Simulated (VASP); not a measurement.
## A slab model of 1T-ZrS2 bilayer, AB

How does 1T-ZrS2 bilayer, AB behave as a surface?

Method: PBEsol with D3(BJ); plane waves and PAW (S, Zr_sv), in VASP 6.6.1.

Report form: the programs' logs are mostly left out.

## (1) The structure

The cell holds 6 atoms: 4 S and 2 Zr. Cell: a = 3.680 Å, b = 3.680 Å, c = 27.302 Å, α = 90.0°, β = 90.0°, γ = 120.0°. Vacuum lies along c.

## (2) Relaxing the slab

The sheet's cell relaxes in its plane with the atoms, while the vacuum is kept.

Input file INCAR:

```
SYSTEM = ZrS2
PREC = Normal
ENCUT = 400
EDIFF = 1E-05
NELM = 120
ISMEAR = -1
SIGMA = 0.05
LREAL = .FALSE.
ALGO = Fast
GGA = PS
IVDW = 12
NBANDS = 30
LASPH = .TRUE.
LORBIT = 11
LWAVE = .FALSE.
LCHARG = .FALSE.
KPAR = 2
IBRION = 2
NSW = 40
ISIF = 3
EDIFFG = -0.02
POTIM = 0.4
IDIPOL = 3
LDIPOL = .TRUE.
DIPOL = 0.5 0.5 0.5
LATTICE_CONSTRAINTS = .TRUE. .TRUE. .FALSE.
```

Input file POSCAR:

```
ZrS2
1.0
    3.6800000000      0.0000000000      0.0000000000
   -1.8400000000      3.1869734859      0.0000000000
    0.0000000000      0.0000000000     27.3016082603
S Zr
4 2
Direct
    0.6666666667      0.3333333333      0.3296509097
    0.3333333333      0.6666666667      0.4450581817
    0.0000000000      0.0000000000      0.5549418183
    0.6666666667      0.3333333333      0.6703490903
    0.0000000000      0.0000000000      0.3873545457
    0.3333333333      0.6666666667      0.6126454543
```

Input file KPOINTS:

```
Automatic mesh
0
Gamma
12 12 1
0 0 0
```

The projector-augmented-wave data sets are S and Zr_sv (PBE family, release 64).

The run is started by

```
$ mpirun -np 2 vasp_std
```

Elapsed: 13 min, on 2 MPI ranks of AMD EPYC 7R43, shared host; peak memory 0.55 GiB; 25 min of CPU time.

The gap is read on the k-mesh alone, so it is an upper bound where the band edges lie off the mesh. The PAW data sets were made with PBE, which is usual practice but a small mismatch for other functionals. The run keeps the 12 symmetry operations of its start, so it cannot find a distortion of lower symmetry.

Step by step (22 of 29):

| step | energy less that of the first step (eV) | largest force (eV/Å) | pressure (GPa) | volume (Å³) |
| --- | --- | --- | --- | --- |
| 1 | 0.0000 | 1.5583 | -4.36 | 320.19 |
| 2 | -0.4407 | 0.0892 | 1.15 | 288.70 |
| 4 | -0.4808 | 0.4811 | -0.37 | 295.66 |
| 5 | -0.5122 | 0.3631 | -0.31 | 298.17 |
| 6 | -0.5464 | 0.1084 | -0.16 | 305.77 |
| 8 | -0.5469 | 0.0613 | -0.20 | 304.80 |
| 9 | -0.5478 | 0.0547 | -0.17 | 304.71 |
| 10 | -0.5499 | 0.1289 | -0.09 | 304.44 |
| 12 | -0.5517 | 0.2828 | 0.03 | 303.92 |
| 13 | -0.5523 | 0.2848 | 0.03 | 303.96 |
| 14 | -0.5533 | 0.2838 | 0.03 | 304.04 |
| 16 | -0.5589 | 0.2943 | -0.05 | 304.50 |
| 17 | -0.5655 | 0.3006 | -0.13 | 305.12 |
| 18 | -0.5745 | 0.3256 | -0.27 | 306.36 |
| 20 | -0.5766 | 0.3488 | -0.36 | 307.13 |
| 21 | -0.5832 | 0.2001 | -0.23 | 306.53 |
| 22 | -0.5859 | 0.1107 | -0.13 | 306.10 |
| 24 | -0.5869 | 0.0442 | -0.03 | 305.73 |
| 25 | -0.5868 | 0.0205 | 0.01 | 305.51 |
| 26 | -0.5869 | 0.0344 | -0.01 | 305.64 |
| 28 | -0.5870 | 0.0314 | -0.01 | 305.75 |
| 29 | -0.5871 | 0.0155 | -0.03 | 306.00 |

| cell as run | before | after | change |
| --- | --- | --- | --- |
| a (Å) | 3.680 | 3.598 | -2.2 % |
| b (Å) | 3.680 | 3.598 | -2.2 % |

The atoms that moved most (Å, along periodic axes as changes of fractional coordinates times the final cell, across vacuum about the mean position):

| atom | dx | dy | dz | length |
| --- | --- | --- | --- | --- |
| S1 | 0.000 | 0.000 | 0.332 | 0.332 |
| S4 | 0.000 | 0.000 | -0.332 | 0.332 |
| Zr6 | 0.000 | 0.000 | -0.220 | 0.220 |
| Zr5 | 0.000 | 0.000 | 0.220 | 0.220 |
| S2 | 0.000 | 0.000 | 0.103 | 0.103 |
| S3 | 0.000 | 0.000 | -0.103 | 0.103 |

Final coordinates:

```xyz
6
Lattice="3.5975 0.0000 0.0000 -1.7988 3.1155 0.0000 0.0000 0.0000 27.3016" Properties=species:S:1:pos:R:3
S     1.7988    1.0385    9.3323
S     0.0000    2.0770   12.2542
S     0.0000    0.0000   15.0474
S     1.7988    1.0385   17.9693
Zr    0.0000    0.0000   10.7951
Zr    0.0000    2.0770   16.5065
```

This step gave:

```yaml
electronic_cycles: 235
electrons: 48
free_energy_toten: -46.62 eV
fermi_energy: -1.136 eV
metallic: no
dipole_moment: 0, 0, 0 e·Å
gap_on_the_k_mesh: 0.6918 eV
least_direct_gap_on_the_k_mesh: 1.566 eV
```

The run ended after 29 ionic steps, 0.587 eV below its first step, once forces and stress met EDIFFG = -0.02.

## (3) Vacuum level and density of states

A static run writes the electrostatic potential without exchange and correlation (LVHAR), which is flat in the vacuum and gives the level to count from. The dipole correction cancels the field that unlike faces would set up across the vacuum.

Input file INCAR:

```
SYSTEM = ZrS2
PREC = Normal
ENCUT = 340
EDIFF = 1E-06
NELM = 120
ISMEAR = -1
SIGMA = 0.05
LREAL = .FALSE.
ALGO = Fast
GGA = PS
IVDW = 12
NBANDS = 40
LASPH = .TRUE.
LORBIT = 11
LWAVE = .FALSE.
LCHARG = .TRUE.
IDIPOL = 3
LDIPOL = .TRUE.
DIPOL = 0.5 0.5 0.5
LVHAR = .TRUE.
LVACPOTAV = .TRUE.
LELF = .TRUE.
NEDOS = 1500
```

Input file POSCAR:

```
ZrS2
1.0
    3.5975066516      0.0000000000      0.0000000000
   -1.7987533258      3.1155321505      0.0000000000
    0.0000000000      0.0000000000     27.3016082603
S Zr
4 2
Direct
    0.6666666667      0.3333333333      0.3418231662
    0.3333333333      0.6666666667      0.4488468890
    0.0000000000      0.0000000000      0.5511531110
    0.6666666667      0.3333333333      0.6581768338
    0.0000000000      0.0000000000      0.3954017141
    0.3333333333      0.6666666667      0.6045982859
```

KPOINTS is that of step 2.

Input file KPOINTS_OPT:

```
Line mode
14
Line-mode
Reciprocal
  0.00000000   0.00000000   0.00000000 GAMMA
  0.50000000   0.00000000   0.00000000 M

  0.50000000   0.00000000   0.00000000 M
  0.33333333   0.33333333   0.00000000 K

  0.33333333   0.33333333   0.00000000 K
  0.00000000   0.00000000   0.00000000 GAMMA
```

The run is started by

```
$ mpirun -np 2 vasp_std
```

The job ended after 1.9 min (2 MPI ranks; peak memory 0.39 GiB).

Numbers from this step:

| Quantity | Value |
| --- | --- |
| electronic cycles | 24 |
| free energy (TOTEN) | -46.61 eV |
| Fermi energy | -1.134 eV |
| least gap on mesh and path | 0.6919 eV |
| least direct gap on mesh and path | 1.565 eV |
| vacuum levels | 4.804, 4.804 eV |
| ionisation potentials of the upper and lower face | 6.267, 6.267 eV |
| electron affinities of the upper and lower face | 5.575, 5.575 eV |

Electronic bands along the path, in eV, zero at the valence-band top; v1 is the highest filled band, c1 the lowest empty one:

| point | v4 | v3 | v2 | v1 | c1 | c2 | c3 | c4 |
| --- | --- | --- | --- | --- | --- | --- | --- | --- |
| Γ | -0.12 | -0.12 | 0.00 | 0.00 | 1.57 | 1.57 | 1.59 | 1.59 |
| 0.46 of the way | -0.98 | -0.84 | -0.67 | -0.45 | 1.25 | 1.50 | 2.69 | 2.78 |
| M | -1.42 | -1.21 | -1.10 | -0.90 | 0.69 | 1.09 | 3.49 | 3.50 |
| 0.46 of the way | -1.86 | -1.77 | -1.58 | -1.13 | 1.43 | 1.76 | 3.33 | 3.43 |
| K | -2.03 | -2.01 | -1.46 | -1.46 | 2.40 | 2.40 | 2.98 | 3.13 |
| 0.46 of the way | -1.92 | -1.70 | -0.81 | -0.61 | 1.90 | 2.02 | 2.18 | 2.49 |
| Γ | -0.12 | -0.12 | 0.00 | 0.00 | 1.57 | 1.57 | 1.59 | 1.59 |

Of the projections kept (S, Zr), the largest for each band there; the rest of the weight can lie on other orbitals:

| point | v4 | v3 | v2 | v1 | c1 | c2 | c3 | c4 |
| --- | --- | --- | --- | --- | --- | --- | --- | --- |
| Γ | S 0.98 | S 0.98 | S 0.98 | S 0.98 | Zr 0.98 | Zr 0.98 | Zr 0.98 | Zr 0.98 |
| M | S 0.91 | S 0.94 | S 0.94 | S 0.94 | Zr 0.80 | Zr 0.78 | Zr 1.00 | Zr 1.00 |
| K | S 0.74 | S 0.73 | S 0.83 | S 0.83 | Zr 0.96 | Zr 0.96 | Zr 0.81 | Zr 0.79 |
| Γ | S 0.98 | S 0.98 | S 0.98 | S 0.98 | Zr 0.98 | Zr 0.98 | Zr 0.98 | Zr 0.98 |

The density of states has structure finer than the step of the table below, so its rows give means over 1 eV, whole bins alone (the curve runs from -12.0 to 8.64 eV). Peaks (eV: height): total -11.4: 10.9, -3.4: 9.26, -2.5: 11.7, 3.7: 7.85; S s -11.4: 7.18; S p -3.4: 3.14, -2.5: 4.51, -2.1: 2.96, -1.1: 3.71; Zr s -3.9: 0.195, -3.5: 0.194, 7.9: 0.217, 8.4: 0.395; Zr p -11.4: 0.235, -3.3: 0.174, -1.1: 0.175, 8.3: 0.145.

Means over bins of 0.086 eV. Density of states against energy, zero at the valence-band top; means over each step; values in states/eV/cell:

| energy (eV) | total | S s | S p | Zr s | Zr p | Zr d |
| --- | --- | --- | --- | --- | --- | --- |
| -11 | 3.29 | 2.16 | 0.0121 | 0.00684 | 0.0764 | 0.0623 |
| -10 | 0 | 0 | 0 | 0 | 0 | 0 |
| -9 | 0 | 0 | 0 | 0 | 0 | 0 |
| -8 | 0 | 0 | 0 | 0 | 0 | 0 |
| -7 | 0 | 0 | 0 | 0 | 0 | 0 |
| -6 | 0 | 0 | 0 | 0 | 0 | 0 |
| -5 | 0.294 | 0.00198 | 0.0887 | 0.0178 | 4.9e-4 | 0.0268 |
| -4 | 4.15 | 0.0477 | 1.34 | 0.155 | 0.0378 | 0.452 |
| -3 | 7.42 | 0.0678 | 2.66 | 0.0817 | 0.101 | 1.20 |
| -2 | 5.97 | 0.0769 | 2.41 | 0.0421 | 0.0966 | 0.812 |
| -1 | 5.39 | 0.0354 | 2.62 | 0.0159 | 0.114 | 0.292 |
| 0 | 0.771 | 0.00292 | 0.421 | 5.1e-4 | 0.00961 | 0.0261 |
| 1 | 1.53 | 0.0108 | 0.183 | 0.0168 | 0.00290 | 0.726 |
| 2 | 3.63 | 0.0105 | 0.417 | 0.0191 | 0.00871 | 1.95 |
| 3 | 4.44 | 0.0109 | 0.488 | 0.0136 | 0.00642 | 2.74 |
| 4 | 2.88 | 0.0219 | 0.182 | 0.0343 | 0.00222 | 1.99 |
| 5 | 4.71 | 0.114 | 0.631 | 0.00381 | 0.0114 | 2.24 |
| 6 | 3.48 | 0.146 | 0.335 | 0.0253 | 0.0205 | 1.40 |
| 7 | 3.91 | 0.127 | 0.214 | 0.0995 | 0.0687 | 0.309 |
| 8 | 5.03 | 0.146 | 0.297 | 0.217 | 0.102 | 0.241 |

The planar average of the electrostatic potential oscillates, so the rows of the table below give means over windows of 1 Å about each position, cut where the curve ends. Its maxima inside the range that stand out by 2 % of the span (Å: eV): 10.0: -6.98, 11.6: -7.11, 13.7: 5.00, 15.7: -7.11, 17.3: -6.98. Its minima: 9.4: -10.5, 10.8: -14.4, 12.1: -10.5, 15.2: -10.5, 16.5: -14.4, 17.9: -10.5.

Zero at the Fermi level. Planar average of the electrostatic potential against height; means over each step:

| height (Å) | planar average of the electrostatic potential (eV) |
| --- | --- |
| 0 | 5.94 |
| 1 | 5.94 |
| 2 | 5.94 |
| 3 | 5.94 |
| 4 | 5.94 |
| 5 | 5.94 |
| 6 | 5.94 |
| 7 | 5.90 |
| 8 | 5.05 |
| 9 | -5.19 |
| 10 | -8.95 |
| 11 | -12.3 |
| 12 | -8.84 |
| 13 | 0.479 |
| 14 | 3.46 |
| 15 | -8.11 |
| 16 | -10.4 |
| 17 | -10.4 |
| 18 | -8.14 |
| 19 | 3.57 |
| 20 | 5.85 |
| 21 | 5.94 |
| 22 | 5.94 |
| 23 | 5.94 |
| 24 | 5.94 |
| 25 | 5.94 |
| 26 | 5.94 |
| 27 | 5.94 |

Density of states in the PAW spheres, an atom over height of the layer and energy from the Fermi level.

Ten even steps from '_' (0.00 states/eV) to '@' (0.97 states/eV), each cell a mean:
```
__..____..__
____________
..__....__..
--__----__--
**..****..**
%%::%%%%::%%
==::++++::==
##==++++==##
@@@@####@@@@
############
**++++++++**
++++++++++++
::--====--::
....::::....
____________
____________
____________
____________
____________
____________
____________
____________
```
Columns: height of the layer (Å) from 9.3 to 18 (not evenly spaced); rows upwards: energy from the Fermi level (eV) from -7.9 to 0.5.

Electrostatic potential energy in the ca plane at fractional y = 0.000, with atoms of S and Zr within 0.2 Å of it. With pseudopotentials it is smooth inside the atoms' cores, unlike the true potential.

Ten even steps from '0' (-65 eV) to '9' (5 eV), each cell a mean:
```
99999999999999999999973000379999984000699999
99999999999999999999986323689999998546899999
99999999999999999999998877899999999988888899
99999999999999999999999999998999999999877888
99999999999999999999889999998999999999877788
99999999999999999999999888999999999999888889
99999999999999999999988655789999999878888999
99999999999999999999985101489999996103799999
99999999999999999999972000279999983000699999
```
Columns run along c (16.0 Å, from fractional 0.08 to 0.66 of the cell; values clipped at the 3rd and 97th percentile), rows up along a (3.6 Å). Atoms in or near the plane, at fractional coordinates: S at (0.55, 0.00), Zr at (0.40, 0.00).

ELF in the ca plane at fractional y = 0.000, with atoms of S and Zr within 0.2 Å of it. It is the smooth field of the valence electrons, not physical close to the nuclei.

Values, 5 rows by 16 columns, each cell a mean:
```
0.00 0.00 0.00 0.00 0.07 0.01 0.08 0.16 0.64 0.56 0.15 0.18 0.82 0.73 0.45 0.14
0.00 0.00 0.00 0.00 0.00 0.13 0.43 0.65 0.27 0.31 0.65 0.20 0.46 0.56 0.16 0.42
0.00 0.00 0.00 0.00 0.01 0.11 0.59 0.78 0.39 0.47 0.78 0.31 0.12 0.18 0.15 0.51
0.00 0.00 0.00 0.00 0.00 0.04 0.31 0.50 0.32 0.32 0.50 0.16 0.64 0.72 0.23 0.34
0.00 0.00 0.00 0.00 0.02 0.00 0.04 0.10 0.71 0.63 0.08 0.21 0.83 0.62 0.51 0.10
```
Columns run along c (16.0 Å, from fractional 0.08 to 0.66 of the cell), rows up along a (3.6 Å). Atoms in or near the plane, at fractional coordinates: S at (0.55, 0.00), Zr at (0.40, 0.00).

Valence density in the ca plane at fractional y = 0.000, with atoms of S and Zr within 0.2 Å of it. It is the smooth field of the valence electrons, not physical close to the nuclei.

Ten steps, logarithmic in the rise over the least value, from '0' (0.0 e/Å³) to '9' (5.5 e/Å³), each cell a mean:
```
00000000000000000011237999742111246656542211
00000000000000000012235777532211135666532222
00000000000000000123333444333321123444433333
00000000000000000123443323344431111223334444
00000000000000000134443323344432111122344444
00000000000000000123443333344321112333333344
00000000000000000112334565433221124555433223
00000000000000000011236898632111245666542221
00000000000000000001237999742111246526643211
```
Columns run along c (16.0 Å, from fractional 0.08 to 0.66 of the cell), rows up along a (3.6 Å). Atoms in or near the plane, at fractional coordinates: S at (0.55, 0.00), Zr at (0.40, 0.00).

The map of layer states is cut here 0.5 eV above the Fermi level, so it leaves out the states above that.

The vacuum level lies 6.27 eV above the highest filled level at the upper face; both faces agree, as the slab has next to no dipole.

The program found no field-free point at its default tolerance, but its printed level agrees with the flat part of the planar average.

## (4) The slab in a field, field -0.1

A field across the slab, with the atoms held, gives the electronic response: the dipole changes linearly with the field, and the energy has a linear term from the slab's own dipole and a quadratic one from its polarisability.

Input file INCAR:

```
SYSTEM = ZrS2
PREC = Normal
ENCUT = 340
EDIFF = 1E-06
NELM = 120
ISMEAR = -1
SIGMA = 0.05
LREAL = .FALSE.
ALGO = Fast
GGA = PS
IVDW = 12
NBANDS = 30
LASPH = .TRUE.
LORBIT = 11
LWAVE = .FALSE.
LCHARG = .FALSE.
KPAR = 2
IDIPOL = 3
LDIPOL = .TRUE.
DIPOL = 0.5 0.5 0.5
EFIELD = -0.1
LVHAR = .TRUE.
```

POSCAR is that of step 3.

KPOINTS is that of step 3.

The run is started by

```
$ mpirun -np 2 vasp_std
```

Run time: 61 s. Hardware: 2 MPI ranks; peak memory 0.4 GiB; 2 min of CPU time.

This step gave:

| Item | Value |
| --- | --- |
| electronic cycles | 28 |
| Fermi energy | -1.131 eV |
| dipole moment | 0, 0, -0.05983 e·Å |
| gap on the k-mesh | 0.6738 eV |
| least direct gap on the k-mesh | 1.519 eV |

The planar average of the electrostatic potential oscillates, so the rows of the table below give means over windows of 1 Å about each position, cut where the curve ends. Its maxima inside the range that stand out by 2 % of the span (Å: eV): 7.2: 5.73, 10.0: -7.03, 11.6: -7.15, 13.7: 5.00, 15.7: -7.08, 17.3: -6.93, 26.9: 6.78. Its minima: 0.4: 5.10, 9.4: -10.5, 10.8: -14.5, 12.1: -10.5, 15.2: -10.4, 16.5: -14.4, 17.9: -10.4.

Zero at the Fermi level. Planar average of the electrostatic potential against height; means over each step:

| height (Å) | planar average of the electrostatic potential (eV) |
| --- | --- |
| 0 | 5.36 |
| 1 | 5.15 |
| 2 | 5.25 |
| 3 | 5.35 |
| 4 | 5.45 |
| 5 | 5.55 |
| 6 | 5.65 |
| 7 | 5.72 |
| 8 | 4.95 |
| 9 | -5.25 |
| 10 | -9.00 |
| 11 | -12.4 |
| 12 | -8.88 |
| 13 | 0.453 |
| 14 | 3.47 |
| 15 | -8.08 |
| 16 | -10.3 |
| 17 | -10.4 |
| 18 | -8.09 |
| 19 | 3.64 |
| 20 | 6.00 |
| 21 | 6.18 |
| 22 | 6.29 |
| 23 | 6.39 |
| 24 | 6.49 |
| 25 | 6.59 |
| 26 | 6.69 |
| 27 | 6.68 |

VASP counts the dipole in electrons times Å, so a positive number points the physical dipole along −c. A positive EFIELD is likewise a physical field along −c.

Energy at zero smearing: -46.61040 eV.

## (5) The slab in a field, field 0.1

Edit INCAR of step 4 so:

```diff
@@ -20,3 +20,3 @@
 DIPOL = 0.5 0.5 0.5
-EFIELD = -0.1
+EFIELD = 0.1
 LVHAR = .TRUE.
```

POSCAR is that of step 4.

KPOINTS is that of step 4.

The run is started by

```
$ mpirun -np 2 vasp_std
```

Run time: 67 s. Hardware: 2 MPI ranks; peak memory 0.41 GiB; 2.2 min of CPU time.

This step gave:

```
electronic cycles : 31
dipole moment     : 0, 0, 0.05984 e·Å
gap on the k-mesh : 0.6739 eV
```

The planar average of the electrostatic potential oscillates, so the rows of the table below give means over windows of 1 Å about each position, cut where the curve ends. Its maxima inside the range that stand out by 2 % of the span (Å: eV): 0.4: 6.78, 10.0: -6.93, 11.6: -7.08, 13.7: 5.00, 15.7: -7.15, 17.3: -7.03, 20.3: 5.73. Its minima: 9.4: -10.4, 10.8: -14.4, 12.1: -10.4, 15.2: -10.5, 16.5: -14.5, 17.9: -10.5, 26.9: 5.10.

Zero at the Fermi level. The planar average of the electrostatic potential by height; means over each step:

| height (Å) | planar average of the electrostatic potential (eV) |
| --- | --- |
| 0 | 6.51 |
| 1 | 6.72 |
| 2 | 6.62 |
| 3 | 6.52 |
| 4 | 6.42 |
| 5 | 6.32 |
| 6 | 6.22 |
| 7 | 6.08 |
| 8 | 5.15 |
| 9 | -5.14 |
| 10 | -8.90 |
| 11 | -12.3 |
| 12 | -8.81 |
| 13 | 0.498 |
| 14 | 3.45 |
| 15 | -8.15 |
| 16 | -10.4 |
| 17 | -10.5 |
| 18 | -8.19 |
| 19 | 3.49 |
| 20 | 5.69 |
| 21 | 5.68 |
| 22 | 5.58 |
| 23 | 5.48 |
| 24 | 5.38 |
| 25 | 5.28 |
| 26 | 5.18 |
| 27 | 5.19 |

Energy at zero smearing: -46.61040 eV.

## (6) Derived quantities

This step: slab, PBEsol + D3(BJ); plane waves and PAW (VASP 6.6.1).

Derived from the runs above.

This step gave:

| Item | Value |
| --- | --- |
| polarisability per area of the slab or monolayer | 0.7687 Å |
| ionisation potential at the upper face | 6.267 eV |

VASP counts both for electrons: a positive EFIELD is a field along -c, and a positive dipole, in electrons times A, points along -c. Field, by row:

| EFIELD (eV/Å) | dipole along z (e Å) | energy change (eV) |
| --- | --- | --- |
| -0.1 | -0.05983 | -0.002988 |
| 0 | 0 | 0 |
| 0.1 | 0.05984 | -0.002989 |

The polarisability is the slope of the dipole against the field, as a volume for each unit of area.

## (7) Results

```yaml
ionisation_potential_of_the_clean_slab: 6.27 eV
polarisability_per_area_of_the_slab_or_monolayer: 0.769 Å
```

In words: The ionisation potential is 6.27 eV at both faces. The atom that ends on top (S) moved inwards by 0.33 Å, counted from the mean of all atoms. Semilocal band edges put the ionisation potential too low and the gap too small. The slab has a gap, so the level below the vacuum is counted from the highest filled level.

[Lines on the potential files, build, host, timing and source positions are cut from VASP's logs without a mark.]

[Logs are printed without paths, hosts, clocks, repeated set-up lines and the standing remarks that a program may print on its own settings, such as how far it seeks lower states.]

[Hosts, paths, dates, database ids (printed as entryN), source tags and the programs' standing remarks are cut or masked in the printed files.]

[Runs that stopped without an error message from VASP are left out.]

[In band tables of VASP the shares of atoms and orbitals are scaled to a sum of 1 inside the atoms' spheres.]
